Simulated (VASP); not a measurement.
Method: PBE GGA, VASP's PBE PAW potentials (set 64) (plane waves; VASP 6.6.1).

VASP ran on this input.

INCAR:
```
! general
SYSTEM   =  Cu atom
PREC     =  Normal
ENCUT    =  520
LREAL    =  .False.
LASPH    =  .True.
ISYM     =  0

! electronic loop
EDIFF    =  1E-6
NELM     =  200
ALGO     =  All
LMAXMIX  =  4

! smearing
ISMEAR   =  0
SIGMA    =  0.01

! functional
GGA      =  PE

! spin
ISPIN    =  2
MAGMOM   =  1
NUPDOWN  =  1

! output
LWAVE    =  .False.
LCHARG   =  .False.
LORBIT   =  10
```

### KPOINTS
```
K-points
0
gamma
 1 1 1
0 0 0
```

**POSCAR**
```
Cu atom
1
   12.0000000000     0.0000000000     0.0000000000
    0.0000000000    12.5000000000     0.0000000000
    0.0000000000     0.0000000000    13.0000000000
Cu
1
Direct
  0.0000000000   0.0000000000   0.0000000000
```

POTCAR, in this order: Cu (PBE.64 set). Program: vasp_gam. Read from the step before: WAVECAR.

The resulting files:

File OUTCAR:
```
 ion  position               nearest neighbor table
   1  0.000  0.000  0.000-
 Subroutine IBZKPT returns following result:
 Found      1 irreducible k-points:

 Following reciprocal coordinates:
            Coordinates               Weight
  0.000000  0.000000  0.000000      1.000000
   k-points           NKPTS =      1   k-points in BZ     NKDIM =      1   number of bands    NBANDS=     10
   number of dos      NEDOS =    301   number of ions     NIONS =      1
   total plane-waves  NPLWV = 392000
   dimension x,y,z NGX =    70 NGY =   70 NGZ =   80
   dimension x,y,z NGXF=   140 NGYF=  140 NGZF=  160
   ions per type =               1
   PREC   = normal    normal or accurate (medium, high low for compatibility)
   ISTART =      1    job   : 0-new  1-cont  2-samecut
   ICHARG =      0    charge: 1-file 2-atom 10-const
   ISPIN  =      2    spin polarized calculation?
   LNONCOLLINEAR =      F non collinear calculations
   LSORBIT =      F    spin-orbit coupling
   INIWAV =      1    electr: 0-lowe 1-rand  2-diag
   ENCUT  =  520.0 eV  38.22 Ry    6.18 a.u.  22.31 23.24 24.17*2*pi/ulx,y,z
   NELM   =    200;   NELMIN=  2; NELMDL=  0     # of ELM steps
   EDIFF  = 0.1E-05   stopping-criterion for ELM
   LREAL  =      F    real-space projection
...
```

**OSZICAR**
```
       N       E                     dE             d eps       ncg     rms           ort
SDA:   1    -0.242528156398E+00   -0.24253E+00    0.00000E+00    10   0.365E-08   0.000E+00
CGA:   2    -0.242528157621E+00   -0.12233E-08   -0.13882E-08    10   0.511E-09  -0.610E-09
   1 F= -.24252816E+00 E0= -.24252816E+00  d E =-.119958E-18  mag=     1.0000
```

OUTCAR:
```
------------------------ aborting loop because EDIFF is reached ----------------------------------------
  FORCE on cell =-STRESS in cart. coord.  units (eV):
  Direction    XX          YY          ZZ          XY          YZ          ZX
  --------------------------------------------------------------------------------------
  Total       -0.0153647     -0.0012948     -0.0048927      0.0000007     -0.0000005      0.0000003
  in kB       -0.0126241     -0.0010638     -0.0040200      0.0000006     -0.0000004      0.0000002
  external PRESSURE =      -0.0059026 kB  Pullay stress =       0.0000000 kB
  volume of cell :     1950.00
      direct lattice vectors                 reciprocal lattice vectors
    12.000000000  0.000000000  0.000000000     0.083333333  0.000000000  0.000000000
     0.000000000 12.500000000  0.000000000     0.000000000  0.080000000  0.000000000
     0.000000000  0.000000000 13.000000000     0.000000000  0.000000000  0.076923077
 POSITION                                       TOTAL-FORCE (eV/Angst)
 -----------------------------------------------------------------------------------
      0.00000      0.00000      0.00000         0.000000     -0.000000      0.000000
 -----------------------------------------------------------------------------------
    total drift:                                0.000000     -0.000000      0.000000
  FREE ENERGIE OF THE ION-ELECTRON SYSTEM (eV)
  ---------------------------------------------------
  free  energy   TOTEN  =        -0.2425281576 eV

  energy  without entropy=       -0.2425281576  energy(sigma->0) =       -0.24252816

 total charge

# of ion       s       p       d       tot
------------------------------------------
    1        0.348   0.000   9.430   9.779

 magnetization (x)

# of ion       s       p       d       tot
------------------------------------------
    1        0.348  -0.000  -0.039   0.309
```
(Selected blocks of OUTCAR.)

The atom has a full d shell and one unpaired s electron, copper's ground configuration.

The cell is a free atom in a box.
